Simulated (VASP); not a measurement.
# Li2Nb with vdW-DF-cx: from relaxation to properties

Aim: relax Li2Nb, then compute properties on the relaxed cell. The steps: full relaxation (vdW-DF-cx), second relaxation, density, ELF and potential (vdW-DF-cx), bands along the symmetry lines (vdW-DF-cx), total and projected DOS (vdW-DF-cx), band structure (vdW-DF-cx + SOC), elastic tensor by finite strains (vdW-DF-cx) and zone-centre phonons (vdW-DF-cx). The cell is generated by rule, not measured, and may not be a known phase.

Method: vdW-DF-cx; plane waves and PAW (Li_sv, Nb_sv), in the first sound run; inputs show where later runs differ, in VASP 6.6.1.

### 1. Starting point

Before any relaxation, the start is as follows. It takes space group P6/mmm (No. 191, hexagonal). Conventional cell: a = 4.181 Å, b = 4.181 Å, c = 2.673 Å, α = 90.00°, β = 90.00°, γ = 120.00°. Nearest to Li lie 5 Li at 2.41 to 2.67 Å and 3 Nb at 2.41 Å. Nearest to Nb lie 6 Li at 2.41 Å and 2 Nb at 2.67 Å. Farther neighbours are not listed.

As a file:

```cif
data_structure
_symmetry_space_group_name_H-M 'P6/mmm'
_symmetry_Int_Tables_number 191
_cell_length_a 4.1805
_cell_length_b 4.1805
_cell_length_c 2.6729
_cell_angle_alpha 90.000
_cell_angle_beta 90.000
_cell_angle_gamma 120.000
_cell_volume 40.45
loop_
_atom_site_label
_atom_site_type_symbol
_atom_site_symmetry_multiplicity
_atom_site_Wyckoff_symbol
_atom_site_fract_x
_atom_site_fract_y
_atom_site_fract_z
_atom_site_occupancy
Li1 Li 2 d 0.33333 0.66667 0.50000 1
Nb1 Nb 1 b 0.00000 0.00000 0.50000 1
```

### 2. Full relaxation (vdW-DF-cx)

Properties are meant for the cell that this level of theory prefers, so cell and atoms are relaxed first (ISIF = 3) until forces and stress are small; EDIFFG sets the threshold. vdW-DF-cx takes its exchange from the same plasmon model as its correlation. LUSE_VDW switches on a nonlocal correlation term for dispersion.

INCAR reads:

```
SYSTEM = Li2Nb
PREC = Accurate
ENCUT = 650
EDIFF = 1E-06
NELM = 100
ISMEAR = -1
SIGMA = 0.05
LREAL = .FALSE.
ALGO = Normal
GGA = CX
AGGAC = 0
LUSE_VDW = .TRUE.
LASPH = .TRUE.
LORBIT = 11
LWAVE = .FALSE.
LCHARG = .FALSE.
IBRION = 2
NSW = 60
ISIF = 3
EDIFFG = -0.01
```

POSCAR reads:

```
Li2Nb
1.0
    4.1805200100      0.0000000000      0.0000000000
   -2.0902600100      3.6204365300      0.0000000000
    0.0000000000      0.0000000000      2.6728509800
Li Nb
2 1
Direct
    0.3333333300      0.6666666700      0.5000000000
    0.6666666700      0.3333333300      0.5000000000
    0.0000000000      0.0000000000      0.5000000000
```

KPOINTS reads:

```
Automatic mesh
0
Gamma
5 5 7
0 0 0
```

The projector-augmented-wave data sets are Li_sv and Nb_sv (PBE family, release 64).

The run is started by

```console
> mpirun -np 1 vasp_std
```

The program printed:

```text
[banner, memory and clock lines left out]
running    1 mpi-ranks, on    1 nodes
 distrk:  each k-point on    1 cores,    1 groups
 distr:  one band on    1 cores,    1 groups

 POSCAR found type information on POSCAR LiNb
 POSCAR found :  2 types and       3 ions
|                                                                             |
|               ----> ADVICE to this user running VASP <----                  |
|                                                                             |
|     You have switched on vdW-DFT.                                           |
|     This routine was written and supplied by Jiri Klimes. We recommend      |
|     that you carefully read and cite the following publications:            |
|       J. Klimes, D.R. Bowler, A. Michelides                                 |
|          J. Phys.: Cond Matt. 22 022201 (2010)                              |
|       J. Klimes, D.R. Bowler, A. Michelides                                 |
|          Phys. Rev. B. 83, 195131 (2011)                                    |
|     and references therein.                                                 |
|                                                                             |

|                                                                             |
|               ----> ADVICE to this user running VASP <----                  |
|                                                                             |
|     You enforced a specific xc type in the INCAR file but a different       |
|     [... a line on the potential file left out ...]
|     I HOPE YOU KNOW WHAT YOU ARE DOING!                                     |
|                                                                             |

 LDA part: xc-table for (Slater+PW92), standard interpolation
 POSCAR, INCAR and KPOINTS ok, starting setup
 FFT: planning ... GRIDC
 FFT: planning ... GRID_SOFT
 FFT: planning ... GRID
 WAVECAR not read
 entering main loop
       N       E                     dE             d eps       ncg     rms          rms(c)
DAV:   1     0.173906135359E+03    0.17391E+03   -0.11499E+04   520   0.179E+03
DAV:   2     0.125899314807E+02   -0.16132E+03   -0.15734E+03   635   0.510E+02
DAV:   3    -0.553961986988E+01   -0.18130E+02   -0.17632E+02  1020   0.102E+02
DAV:   4    -0.642618894527E+01   -0.88657E+00   -0.87759E+00   674   0.281E+01
DAV:   5    -0.651260744499E+01   -0.86418E-01   -0.86307E-01   972   0.730E+00    0.670E+00
DAV:   6    -0.583050707674E+01    0.68210E+00   -0.36871E+00   874   0.143E+01    0.158E+00
DAV:   7    -0.586159520397E+01   -0.31088E-01   -0.93886E-02   677   0.263E+00    0.107E+00
DAV:   8    -0.588793345895E+01   -0.26338E-01   -0.76533E-02   684   0.309E+00    0.262E-01
DAV:   9    -0.588972648347E+01   -0.17930E-02   -0.10302E-02   917   0.855E-01    0.221E-01
DAV:  10    -0.589158854192E+01   -0.18621E-02   -0.78894E-03   615   0.987E-01    0.267E-02
DAV:  11    -0.589182574462E+01   -0.23720E-03   -0.45392E-04   780   0.227E-01    0.338E-02
DAV:  12    -0.589244106565E+01   -0.61532E-03   -0.28100E-03   585   0.513E-01    0.156E-02
DAV:  13    -0.589263187705E+01   -0.19081E-03   -0.67289E-04   635   0.257E-01    0.852E-03
DAV:  14    -0.589284263381E+01   -0.21076E-03   -0.27956E-03   535   0.482E-01    0.168E-02
DAV:  15    -0.589286120722E+01   -0.18573E-04   -0.36041E-04   680   0.194E-01    0.403E-03
DAV:  16    -0.589286268729E+01   -0.14801E-05   -0.20172E-05   794   0.404E-02    0.230E-03
DAV:  17    -0.589286290435E+01   -0.21706E-06   -0.68132E-06   663   0.249E-02
   1 F= -.58928629E+01 E0= -.58825593E+01  d E =-.589286E+01
 curvature:   0.00 expect dE= 0.000E+00 dE for cont linesearch  0.000E+00
 trial: gam= 0.00000 g(F)=  0.749E-43 g(S)=  0.266E+01 ort = 0.000E+00 (trialstep = 0.100E+01)
 search vector abs. value=  0.266E+01
 bond charge predicted
       N       E                     dE             d eps       ncg     rms          rms(c)
DAV:   1    -0.233440977807E+02   -0.17451E+02   -0.41743E+02   625   0.248E+02    0.207E+01
DAV:   2    -0.840162209388E+01    0.14942E+02   -0.86091E+01   863   0.889E+01    0.880E+00
DAV:   3    -0.752582736247E+01    0.87579E+00   -0.38003E+00   774   0.158E+01    0.384E+00
DAV:   4    -0.746212264347E+01    0.63705E-01   -0.13879E+00   921   0.729E+00    0.222E+00
DAV:   5    -0.752994496388E+01   -0.67822E-01   -0.74126E-02   683   0.307E+00    0.854E-01
DAV:   6    -0.755096081451E+01   -0.21016E-01   -0.83421E-02   890   0.213E+00    0.173E-01
DAV:   7    -0.755146714400E+01   -0.50633E-03   -0.50636E-03   720   0.590E-01    0.128E-01
DAV:   8    -0.755161027514E+01   -0.14313E-03   -0.86569E-04   792   0.270E-01    0.143E-02
DAV:   9    -0.755161091382E+01   -0.63868E-06   -0.32137E-05   874   0.433E-02    0.552E-03
DAV:  10    -0.755161101800E+01   -0.10418E-06   -0.15567E-06   530   0.154E-02
   2 F= -.75516110E+01 E0= -.75405900E+01  d E =-.165875E+01
[...]
3 F= -.73964716E+01 E0= -.73895795E+01  d E =-.150361E+01
[...]
4 F= -.76878586E+01 E0= -.76759633E+01  d E =-.179500E+01
[...]
5 F= -.77184535E+01 E0= -.77073933E+01  d E =-.305949E-01
[...]
6 F= -.77251022E+01 E0= -.77138023E+01  d E =-.372436E-01
[...]
7 F= -.77273196E+01 E0= -.77159477E+01  d E =-.221742E-02
 trial-energy change:   -0.002217  1 .order   -0.002240   -0.003630   -0.000850
 step:   1.3423(harm=  1.3207)  dis= 0.00000  next Energy=    -7.727458 (dE=-0.236E-02)
 bond charge predicted
       N       E                     dE             d eps       ncg     rms          rms(c)
DAV:   1    -0.773107746469E+01   -0.37581E-02   -0.83608E-02   656   0.361E+00    0.321E-01
DAV:   2    -0.772781460543E+01    0.32629E-02   -0.21365E-02   831   0.127E+00    0.162E-01
DAV:   3    -0.772744519731E+01    0.36941E-03   -0.12264E-03   733   0.236E-01    0.762E-02
DAV:   4    -0.772741316730E+01    0.32030E-04   -0.49838E-04   951   0.165E-01    0.376E-02
DAV:   5    -0.772742975241E+01   -0.16585E-04   -0.26787E-05   672   0.540E-02    0.185E-02
DAV:   6    -0.772743421491E+01   -0.44625E-05   -0.27070E-05   905   0.409E-02    0.190E-03
DAV:   7    -0.772743441357E+01   -0.19865E-06   -0.19721E-06   525   0.104E-02
   8 F= -.77274344E+01 E0= -.77160538E+01  d E =-.233221E-02
 curvature:  -0.75 expect dE=-0.600E-05 dE for cont linesearch -0.157E-05
 trial: gam= 0.01056 g(F)=  0.260E-43 g(S)=  0.805E-05 ort =-0.927E-04 (trialstep = 0.108E+01)
 search vector abs. value=  0.654E-05
 reached required accuracy - stopping structural energy minimisation
```

Elapsed: 7.3 min, on 1 MPI rank of Intel Xeon Platinum 8488C (Sapphire Rapids), shared host; peak memory 0.39 GiB.

Lines that name or quote the potential files are left out of all logs, and their timing lines are given in words.

Parts of OUTCAR (step 2):

```text
ion  position               nearest neighbor table
   1  0.333  0.667  0.500-   2 2.41   2 2.41   3 2.41   3 2.41   3 2.41   2 2.41
   2  0.667  0.333  0.500-   1 2.41   1 2.41   3 2.41   3 2.41   3 2.41   1 2.41
   3  0.000  0.000  0.500-   1 2.41   2 2.41   2 2.41   1 2.41   2 2.41   1 2.41

  LATTYP: Found a hexagonal cell.
 ALAT       =     4.1805200100
 C/A-ratio  =     0.6393584945

 Subroutine GETGRP returns: Found 24 space group operations
 (whereof 24 operations were pure point group operations)

The static configuration has the point symmetry D_6h.

 Found     20 irreducible k-points:

   k-points           NKPTS =     20   k-points in BZ     NKDIM =     20   number of bands    NBANDS=     13

   dimension x,y,z NGX =    36 NGY =   36 NGZ =   24
   dimension x,y,z NGXF=    72 NGYF=   72 NGZF=   48

   ENCUT  =  650.0 eV  47.77 Ry    6.91 a.u.   8.69  8.69  5.56*2*pi/ulx,y,z

   NELECT =      19.0000    total number of electrons

 k-points in reciprocal lattice and weights: Automatic mesh
   0.00000000  0.00000000  0.00000000       0.006
   0.20000000  0.00000000  0.00000000       0.034
   0.40000000  0.00000000  0.00000000       0.034
   0.20000000  0.20000000  0.00000000       0.034
   0.40000000  0.20000000  0.00000000       0.034
   0.00000000  0.00000000  0.14285714       0.011
   0.20000000  0.00000000  0.14285714       0.069
   0.40000000  0.00000000  0.14285714       0.069
   0.20000000  0.20000000  0.14285714       0.069
[...]
0.20000000  0.20000000  0.42857143       0.069
   0.40000000  0.20000000  0.42857143       0.069

 average (electrostatic) potential at core
       1 -60.7735       2 -60.7735       3 -83.9255

 E-fermi :   4.2421

 k-point     1 :       0.0000    0.0000    0.0000
  band No.  band energies     occupation
    ...
      6     -24.6211      2.00000
      7      -0.1070      2.00000
      8       1.6958      2.00000
      9       2.5182      2.00000
     10       2.5182      2.00000
     11       6.7283      0.00000
     12       6.7283      0.00000
     13       9.6552      0.00000

 k-point     2 :       0.2000    0.0000    0.0000
  band No.  band energies     occupation
    ...
      6     -24.6211      2.00000
      7       0.1578      2.00000
      8       1.7013      2.00000
      9       2.4851      2.00000
     10       2.7721      2.00000
     11       5.3998      0.00000
     12       5.9473      0.00000
     13       9.9299      0.00000

 k-point     3 :       0.4000    0.0000    0.0000
  band No.  band energies     occupation
    ...
      7       0.7808      2.00000
      8       1.7373      2.00000
      9       2.3663      2.00000
     10       3.4979      2.00000
     11       3.8165      1.99960
     12       4.6577      0.00049
     13       9.4998      0.00000

Total vdW correction in eV:      3.2265557

  Total       -0.0113066     -0.0113066     -0.0156424      0.0000000      0.0000000      0.0000000
  in kB       -0.3377307     -0.3377307     -0.4672401      0.0000000      0.0000000      0.0000000
  external PRESSURE =      -0.3809005 kB  Pullay stress =       0.0000000 kB

  energy-cutoff  :      650.00
  volume of cell :       53.64
      direct lattice vectors                 reciprocal lattice vectors
     5.058766032 -0.000000001 -0.000000000     0.197676665  0.114128676  0.000000000
    -2.529383023  4.381019897  0.000000000     0.000000000  0.228257352  0.000000000
    -0.000000000 -0.000000000  2.420213313     0.000000000 -0.000000000  0.413186720

 POSITION                                       TOTAL-FORCE (eV/Angst)
 -----------------------------------------------------------------------------------
     -0.00000      2.92068      1.21011        -0.000000     -0.000000     -0.000000
      2.52938      1.46034      1.21011         0.000000      0.000000      0.000000
     -0.00000     -0.00000      1.21011         0.000000     -0.000000      0.000000
 -----------------------------------------------------------------------------------
    total drift:                               -0.000000      0.000000      0.000000

  FREE ENERGIE OF THE ION-ELECTRON SYSTEM (eV)
  ---------------------------------------------------
  free  energy   TOTEN  =        -7.7274344136 eV

  energy  without entropy=       -7.7046731891  energy(sigma->0) =       -7.71605380

Total vdW correction in eV:      3.2265520

 reached required accuracy - stopping structural energy minimisation

 total charge
# of ion       s       p       d       tot
------------------------------------------
    1        2.033   0.042   0.000   2.074
    2        2.033   0.042   0.000   2.074
    3        2.217   5.941   2.686  10.843
--------------------------------------------------
tot          6.282   6.024   2.686  14.992

[... 3 further parts left out ...]
```

CONTCAR:

```
Li2Nb
   1.00000000000000
     5.0587660319952930   -0.0000000012711868   -0.0000000000000000
    -2.5293830231489296    4.3810198966583149    0.0000000000000000
    -0.0000000000000000   -0.0000000000000000    2.4202133126010255
  Li              Nb
     2     1
Direct
     0.3333333300000021    0.6666666699999979    0.5000000000000000
     0.6666666699999979    0.3333333300000021    0.5000000000000000
     0.0000000000000000    0.0000000000000000    0.5000000000000000
```

This run has no spin polarisation. Its electron count is odd, so without a moment it is a metal by construction. The k-mesh is coarse for a metal. The PAW data sets were made with PBE, which is usual practice but a small mismatch for other functionals. After so large a change of volume the plane waves of the start cell no longer fit, so the final stress carries a basis-set error. The run keeps the 24 symmetry operations of its start, so it cannot find a distortion of lower symmetry.

The steps of the relaxation:

```
step  energy less that of the first step (eV)  largest force (eV/Å)  pressure (GPa)  volume (Å³)
   1                                   0.0000                0.0000           15.28        40.45
   2                                  -1.6587                0.0000            4.43        47.76
   3                                  -1.5036                0.0000            5.66        53.79
   4                                  -1.7950                0.0000            4.02        50.43
   5                                  -1.8256                0.0000           -1.13        54.16
   6                                  -1.8322                0.0000            0.27        53.00
   7                                  -1.8345                0.0000            0.04        53.48
   8                                  -1.8346                0.0000           -0.04        53.64
```

```
     cell as run  before  after   change
           a (Å)   4.181  5.059  +21.0 %
           b (Å)   4.181  5.059  +21.0 %
           c (Å)   2.673  2.420   -9.5 %
volume (Å³/atom)   13.48  17.88  +32.6 %
```

Final coordinates:

```xyz
3
Lattice="5.0588 0.0000 0.0000 -2.5294 4.3810 0.0000 0.0000 0.0000 2.4202" Properties=species:S:1:pos:R:3 pbc="T T T"
Li    0.0000    2.9207    1.2101
Li    2.5294    1.4603    1.2101
Nb    0.0000    0.0000    1.2101
```

This step gave:

- electrons: 19
- bands: 13
- irreducible k-points: 20
- symmetry operations: 24
- free energy (TOTEN): -7.727 eV
- energy at zero smearing: -7.716 eV
- Fermi energy: 4.242 eV
- pressure: -0.03809 GPa
- metallic: yes
- SCF cycles over all ionic steps: 80

It ends with forces that vanish by symmetry and a pressure of -0.04 GPa.

(Part 1 of 5 ends here.)

[Lines on the potential files, build, host, timing and source positions are cut from VASP's logs without a mark.]

[Logs are printed without paths, hosts, clocks, repeated set-up lines and the standing remarks that a program may print on its own settings, such as how far it seeks lower states.]

[Hosts, paths, dates, database ids (printed as entryN), source tags and the programs' standing remarks are cut or masked in the printed files.]

[A measured line is paired with the nearest computed mode of its activity, which favours agreement.]

[In band tables of VASP the shares of atoms and orbitals are scaled to a sum of 1 inside the atoms' spheres.]
